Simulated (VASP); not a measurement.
A run of VASP 6.6.1 is set up as follows.

The input POSCAR:

```
Pb2SeS                                  
1.0
   -0.0000000000     -3.0003994703     -3.0003994703
   -3.0003994703     -0.0000000000     -3.0003994703
    3.0000635930      3.0000635930     -6.0004630633
  Pb              Se              S             
     2     1     1
Direct
     0.5032862086102419    0.5032862086102419    0.4901413741692742
     0.9967137913897581    0.9967137913897580    0.0098586258307258
     0.7500000000000000    0.7500000000000000    0.7500000000000000
     0.2500000000000000    0.2500000000000000    0.2500000000000000
```

INCAR.step1

```
PREC = Accurate
ENCUT = 520
EDIFF = 1E-6
ISMEAR = 0
SIGMA = 0.02
LREAL = False
LASPH = True
NELM = 100
ALGO = Normal
ISIF = 2
LWAVE = False
LCHARG = True
MAGMOM = 0 0 0 0 0 0 0 0 0 0 0 0
LORBIT = 11
LSORBIT = True
GGA_COMPAT = False
GGA = PS
KPAR = 4
```

KPOINTS.step1

```
regular mesh
0
Gamma
  9 9 9
```

INCAR.step2

```
PREC = Accurate
ENCUT = 520
EDIFF = 1E-6
ISMEAR = 0
SIGMA = 0.05
LREAL = False
LASPH = True
NELM = 100
ALGO = Normal
ISIF = 2
LWAVE = False
LCHARG = False
MAGMOM = 0 0 0 0 0 0 0 0 0 0 0 0
LORBIT = 11
LSORBIT = True
GGA_COMPAT = False
GGA = PS
ICHARG = 11
KPAR = 4
```

The input KPOINTS.step2:

```
path GLB1,BZGX,QFP1Z,LP
15
line-mode
reciprocal
 0.0000000000  0.0000000000  0.0000000000  G
 0.0000000000 -0.5000000000  0.0000000000  L

 0.0000000000 -0.5000000000  0.0000000000  L
 0.3750000000 -0.3125000000  0.1875000000  B1

 0.3125000000 -0.3125000000  0.5000000000  B
 0.0000000000  0.0000000000  0.5000000000  Z

 0.0000000000  0.0000000000  0.5000000000  Z
 0.0000000000  0.0000000000  0.0000000000  G

 0.0000000000  0.0000000000  0.0000000000  G
 0.3437500000 -0.3437500000  0.0000000000  X

 0.3437500000 -0.3125000000  0.3437500000  Q
 0.5000000000  0.0000000000  0.5000000000  F

 0.5000000000  0.0000000000  0.5000000000  F
 0.4687500000  0.0000000000  0.6562500000  P1

 0.4687500000  0.0000000000  0.6562500000  P1
 0.0000000000  0.0000000000  0.5000000000  Z

 0.0000000000 -0.5000000000  0.0000000000  L
 0.0000000000 -0.4687500000  0.3437500000  P
```

Potentials or basis: VASP PAW PBE potentials, release 64 (Pb_d, Se, S).

Launch:

```sh
$ cat potpaw_PBE.64/Pb_d/POTCAR potpaw_PBE.64/Se/POTCAR potpaw_PBE.64/S/POTCAR > POTCAR
$ cp INCAR.step1 INCAR
$ cp KPOINTS.step1 KPOINTS
$ mpirun -np 4 vasp_ncl > vasp.out
$ cp INCAR.step2 INCAR
$ cp KPOINTS.step2 KPOINTS
$ mpirun -np 4 vasp_ncl > vasp.out
```

What does it give for the net moment?

0.00 μB per cell.

Moments on the atoms (μB; x, y, z):
```
Pb  0.00 0.00 0.00
Pb  0.00 0.00 0.00
Se  0.00 0.00 0.00
S   0.00 0.00 0.00
```

The PBEsol band structure with spin-orbit coupling behind this (4 atoms in its input) took 5.3 min on 4 MPI ranks of Intel Xeon 6975P-C (Granite Rapids). The host was shared with other jobs, which can slow a run.
